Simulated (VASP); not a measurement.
OSZICAR of a VASP run on Li:

**OSZICAR**
```
       N       E                     dE             d eps       ncg     rms           ort
SDA:   1    -0.267929490020E+00   -0.26793E+00    0.00000E+00     6   0.204E-02   0.000E+00
CGA:   2    -0.268369454143E+00   -0.43996E-03   -0.43692E-03     6   0.139E-02   0.214E-03
CGA:   3    -0.268548393196E+00   -0.17894E-03   -0.18632E-03     6   0.375E-03   0.688E-04
CGA:   4    -0.268602854672E+00   -0.54461E-04   -0.57470E-04     6   0.163E-03   0.625E-04
SDA:   5    -0.268632659039E+00   -0.29804E-04   -0.31083E-04     6   0.636E-04   0.509E-04
SDA:   6    -0.268638949345E+00   -0.62903E-05   -0.74514E-05     6   0.244E-04   0.168E-04
SDA:   7    -0.268642453266E+00   -0.35039E-05   -0.37604E-05     6   0.155E-04   0.101E-04
SDA:   8    -0.268643484343E+00   -0.10311E-05   -0.16488E-05     6   0.885E-05   0.877E-05
SDA:   9    -0.268644532367E+00   -0.10480E-05   -0.12486E-05     6   0.831E-05   0.735E-05
 trl  10    -0.268644531983E+00    0.38426E-09   -0.19379E-09     6   0.831E-05   0.831E-05
SDA:  11    -0.268644532197E+00    0.16945E-09   -0.19379E-09     6   0.769E-05   0.831E-05
   1 F= -.26864453E+00 E0= -.26864453E+00  d E =-.120099E-33  mag=     1.0000
```

Task: Which electronic solver shows in the log?

Result: It is the all-band conjugate-gradient solver (ALGO = All or Conjugate): CGA marks its conjugate-gradient steps, and SDA the steepest-descent steps, which open the run and return later. The INCAR had ALGO = All.

Task: How was spin treated?

Result: Collinear spin (ISPIN = 2): the summary line carries one mag value, 1.00 μB in the cell.

Task: Can the final energy be trusted as converged?

Result: The calculation finished and met its thresholds. It stopped with EDIFF = 1E-6, NELM = 200 (PW91 GGA, plane waves, VASP's PBE PAW potentials (set 64)).

The cell is a free atom in a box. The total moment is imposed (NUPDOWN = 1), and it is that of lithium's doublet ground state, 1s² 2s¹.
